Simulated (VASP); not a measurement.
A VASP calculation is set up with these files.

INCAR:
```
! general
SYSTEM = CaS
PREC   = Accurate
ENCUT  = 480
LREAL  = .FALSE.
LASPH  = .TRUE.

! electronic loop
EDIFF  = 1E-7
NELM   = 100
ALGO   = Normal

! smearing
ISMEAR = 0
SIGMA  = 0.05

! functional
GGA    = PE

! ions
ISIF   = 2

! output
LWAVE  = .FALSE.
LCHARG = .FALSE.
```

**POSCAR**
```
CaS
2.8586020
  0.0000000000   0.9999999192   0.9999999192
  0.9999999192   0.0000000000   0.9999999192
  0.9999999192   0.9999999192   0.0000000000
Ca S
1 1
Direct
  0.0000000000   0.0000000000   0.0000000000
  0.5087455344   0.4912544656   0.4912544656
```

File KPOINTS:
```
Automatic mesh
0
Gamma
8 8 8
0 0 0
```

POTCAR, in this order: Ca_sv S (PBE.64 set). Program: vasp_std.

Q: Write an equivalent input for Quantum ESPRESSO's pw.x.

A: One equivalent input (not run):
```
&CONTROL
  calculation = 'scf'
  pseudo_dir = './pseudo'
  outdir = './out'
  tprnfor = .true.
  tstress = .true.
/
&SYSTEM
  ibrav = 0
  nat = 2
  ntyp = 2
  ecutwfc = 68
  occupations = 'smearing'
  smearing = 'gaussian'
  degauss = 0.003675
  input_dft = 'pbe'
/
&ELECTRONS
  conv_thr = 7.3e-09
  electron_maxstep = 100
/
ATOMIC_SPECIES
  Ca 40.078 Ca.upf
  S 32.060 S.upf
CELL_PARAMETERS angstrom
     0.0000000    2.8586018    2.8586018
     2.8586018    0.0000000    2.8586018
     2.8586018    2.8586018    0.0000000
ATOMIC_POSITIONS crystal
  Ca   0.0000000  0.0000000  0.0000000
  S    0.5087455  0.4912545  0.4912545
K_POINTS automatic
  8 8 8 0 0 0
```
The two are equivalent in intent, not identical: the potentials are each code's own (VASP's PAW set, PseudoDojo norm-conserving files in pw.x), so ENCUT and ecutwfc are chosen apart and not converted; conv_thr bounds pw.x's estimated SCF error, while EDIFF bounds the energy change between steps.

The compound is CaS in the rock salt structure. This cell was strained or had an atom moved on purpose.
